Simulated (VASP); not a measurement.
# YS in VASP: a series of runs, part 2 of 2

VASP 6.6.1. The steps go on from the part before.

## Step 3: Single point, PBE (19.18 Å³/atom)

This run uses another cell than the first one, of 19.18 Å³/atom.

Input file INCAR:

```
SYSTEM = YS
PREC = Accurate ; ENCUT = 500
EDIFF = 1E-6 ; ISMEAR = 0
SIGMA = 0.05 ; LREAL = .FALSE.
LASPH = .TRUE. ; NELM = 120
ALGO = Normal ; ISIF = 2
LWAVE = .FALSE. ; LCHARG = .FALSE.
GGA = PE ; NBANDS = 16
GGA_COMPAT = .FALSE.
```

Input file KPOINTS:

```
Automatic mesh
0
G
  10 10 10
  0 0 0
```

Input file POSCAR:

```
YS
1.0
    3.3727636131      0.0000000000      0.0000000000
    0.0000000000      3.3727636131      0.0000000000
    0.0000000000      0.0000000000      3.3727636131
Y S
1 1
Direct
    0.0000000000      0.0000000000      0.0000000000
    0.5000000000      0.5000000000      0.5000000000
```

Potentials or basis: VASP PAW PBE potentials, release 64 (Y_sv, S).

Command:

```
$ cat potpaw_PBE.64/Y_sv/POTCAR potpaw_PBE.64/S/POTCAR > POTCAR
$ mpirun -np 1 vasp_std > vasp.out
```

It took 30 s on 1 thread of Intel Xeon (Emerald Rapids), shared host; peak memory 0.19 GiB.

Results (log left out):

| Quantity | Value |
| --- | --- |
| Free energy | -13.8460 eV |
| Pressure | 2.8 GPa |
| Band gap on the k mesh | zero (an odd number of electrons rules out a gap without spin polarisation) |

Levels at points of the mesh, in eV from the Fermi level:
```csv
k point,band 5,band 6,band 7,band 8,band 9,band 10,band 11,band 12,band 13,band 14
"(0.00, 0.00, 0.00)",-14.85,-2.52,-2.52,-2.52,-1.58,-1.58,2.19,3.86,3.86,3.86
"(0.50, 0.00, 0.00)",-13.55,-7.09,-3.22,-3.22,-0.31,4.34,4.56,4.59,5.08,5.24
"(0.50, 0.50, 0.00)",-13.61,-5.11,-5.11,-1.89,-1.21,1.61,1.61,1.61,5.99,7.27
"(0.50, 0.50, 0.50)",-12.71,-6.29,-6.29,-6.29,3.99,3.99,3.99,6.08,6.08,6.08
```

Caveat: an odd number of electrons without spin polarisation forces a metal; a magnetic or distorted state may lie lower.

## Step 4: Single point, PBE (21.19 Å³/atom)

This run uses another cell than the first one, of 21.19 Å³/atom.

Input file INCAR:

```
SYSTEM = YS
PREC = Accurate
ENCUT = 500
EDIFF = 1E-6
ISMEAR = 0
SIGMA = 0.05
LREAL = .FALSE.
LASPH = .TRUE.
NELM = 120
ALGO = Normal
ISIF = 2
LWAVE = .FALSE.
LCHARG = .FALSE.
GGA = PE
NBANDS = 16
GGA_COMPAT = .FALSE.
```

Input file KPOINTS:

```
regular mesh
0
G
  10 10 10
  0 0 0
```

Input file POSCAR:

```
YS
1.0
    3.4866369089      0.0000000000      0.0000000000
    0.0000000000      3.4866369089      0.0000000000
    0.0000000000      0.0000000000      3.4866369089
Y S
1 1
Direct
    0.0000000000      0.0000000000      0.0000000000
    0.5000000000      0.5000000000      0.5000000000
```

Potentials or basis: VASP PAW PBE potentials, release 64 (Y_sv, S).

Command:

```
$ cat potpaw_PBE.64/Y_sv/POTCAR potpaw_PBE.64/S/POTCAR > POTCAR
$ mpirun -np 1 vasp_std > vasp.out
```

OUTCAR:

```text
SYSTEM = YS
   PREC = Accurate
   ENCUT = 500
   EDIFF = 1E-6
   ISMEAR = 0
   LREAL = .FALSE.
   LASPH = .TRUE.
   NELM = 120
   ISIF = 2
   GGA = PE

 ion  position               nearest neighbor table
   1  0.000  0.000  0.000-   2 3.02   2 3.02   2 3.02   2 3.02   2 3.02   2 3.02   2 3.02   2 3.02

   2  0.500  0.500  0.500-   1 3.02   1 3.02   1 3.02   1 3.02   1 3.02   1 3.02   1 3.02   1 3.02

  LATTYP: Found a simple cubic cell.
 ALAT       =     3.4866369089

  Lattice vectors:

 A1 = (   3.4866369089,   0.0000000000,   0.0000000000)
[... 644 lines left out ...]

  FORCE on cell =-STRESS in cart. coord.  units (eV):
  Direction    XX          YY          ZZ          XY          YZ          ZX
  --------------------------------------------------------------------------------------
  -------------------------------------------------------------------------------------
  Total       -1.4422297     -1.4422297     -1.4422297      0.0000000      0.0000000     -0.0000000
  in kB      -54.5161096    -54.5161096    -54.5161096      0.0000000      0.0000000     -0.0000000
  external PRESSURE =     -54.5161096 kB  Pullay stress =       0.0000000 kB

 VOLUME and BASIS-vectors are now :
 -----------------------------------------------------------------------------
  energy-cutoff  :      500.00
  volume of cell :       42.39
      direct lattice vectors                 reciprocal lattice vectors
     3.486636909  0.000000000  0.000000000     0.286809331  0.000000000  0.000000000
     0.000000000  3.486636909  0.000000000     0.000000000  0.286809331  0.000000000
     0.000000000  0.000000000  3.486636909     0.000000000  0.000000000  0.286809331

 POSITION                                       TOTAL-FORCE (eV/Angst)
 -----------------------------------------------------------------------------------
      0.00000      0.00000      0.00000         0.000000      0.000000      0.000000
      1.74332      1.74332      1.74332         0.000000      0.000000      0.000000
 -----------------------------------------------------------------------------------
    total drift:                               -0.000000      0.000000      0.000000

  FREE ENERGIE OF THE ION-ELECTRON SYSTEM (eV)
  ---------------------------------------------------
  free  energy   TOTEN  =       -13.8060393497 eV

  energy  without entropy=      -13.8035409691  energy(sigma->0) =      -13.80479016
```

It took 28 s on 1 thread of Intel Xeon (Emerald Rapids), shared host; peak memory 0.19 GiB.

What came out:

* Free energy: -13.8060 eV
* Pressure: -5.5 GPa
* Band gap on the k mesh: zero (an odd number of electrons rules out a gap without spin polarisation)

Caveat: the cell stands under tension; an odd number of electrons without spin polarisation forces a metal; a magnetic or distorted state may lie lower.

## Step 5: Single point, PBE (19.01 Å³/atom)

This run uses another cell than the first one, of 19.01 Å³/atom.

Input file INCAR:

```
SYSTEM = YS
  PREC = Accurate
  ENCUT = 500
  EDIFF = 1E-6
  ISMEAR = 0
  SIGMA = 0.05
  LREAL = .False.
  LASPH = .True.
  NELM = 120
  ALGO = Normal
  ISIF = 2
  LWAVE = .False.
  LCHARG = .True.
  GGA = PE
  LELF = .True.
  LVHAR = .True.
  NBANDS = 16
  GGA_COMPAT = .False.
```

Input file KPOINTS:

```
Automatic mesh
0
Gamma
  10 10 10
  0 0 0
```

Input file POSCAR:

```
YS
1.0
    3.3628116373      0.0000000000      0.0000000000
    0.0000000000      3.3628116373      0.0000000000
    0.0000000000      0.0000000000      3.3628116373
Y S
1 1
Direct
    0.0000000000      0.0000000000      0.0000000000
    0.5000000000      0.5000000000      0.5000000000
```

Command:

```
$ cat potpaw_PBE.64/Y_sv/POTCAR potpaw_PBE.64/S/POTCAR > POTCAR
$ mpirun -np 1 vasp_std > vasp.out
```

It took 27 s on 1 thread of Intel Xeon (Emerald Rapids), shared host; peak memory 0.19 GiB.

The run converged. Its results:

```yaml
Free_energy: -13.8388 eV
Pressure: 3.7 GPa
Band_gap_on_the_k_mesh: zero (an odd number of electrons rules out a gap without spin polarisation)
```

Levels at points of the mesh, in eV from the Fermi level:
| k point | band 7 | band 8 | band 9 | band 10 | band 11 | band 12 |
| --- | --- | --- | --- | --- | --- | --- |
| (0.00, 0.00, 0.00) | -2.52 | -2.52 | -1.61 | -1.61 | 2.28 | 3.89 |
| (0.50, 0.00, 0.00) | -3.23 | -3.23 | -0.32 | 4.39 | 4.58 | 4.60 |
| (0.50, 0.50, 0.00) | -5.13 | -1.89 | -1.22 | 1.61 | 1.61 | 1.64 |
| (0.50, 0.50, 0.50) | -6.33 | -6.33 | 4.03 | 4.03 | 4.03 | 6.16 |

Caveat: the cell stands under pressure; an odd number of electrons without spin polarisation forces a metal; a magnetic or distorted state may lie lower.

## Step 6: Summary

```tsv
cell	gap on the mesh (eV)	pressure (GPa)
a = 3.409 Å, 2 atoms, atomic positions A	none	0.0
a = 3.373 Å, 2 atoms, atomic positions B	none	2.8
a = 3.487 Å, 2 atoms, atomic positions B	none	-5.5
a = 3.363 Å, 2 atoms, atomic positions B	none	3.7
```

Alike in all rows: task single point; level PBE; potentials or basis VASP PAW PBE potentials, release 64 (Y_sv, S); no spin polarisation; k mesh 10 × 10 × 10; cutoff (eV) 500; smearing gaussian 0.05 eV.

Caveats: an odd number of electrons without spin polarisation forces a metal; a magnetic or distorted state may lie lower; the cell stands under tension (at least some runs); the cell stands under pressure (at least some runs).

Absolute energies hang on the potentials; compare differences alone.
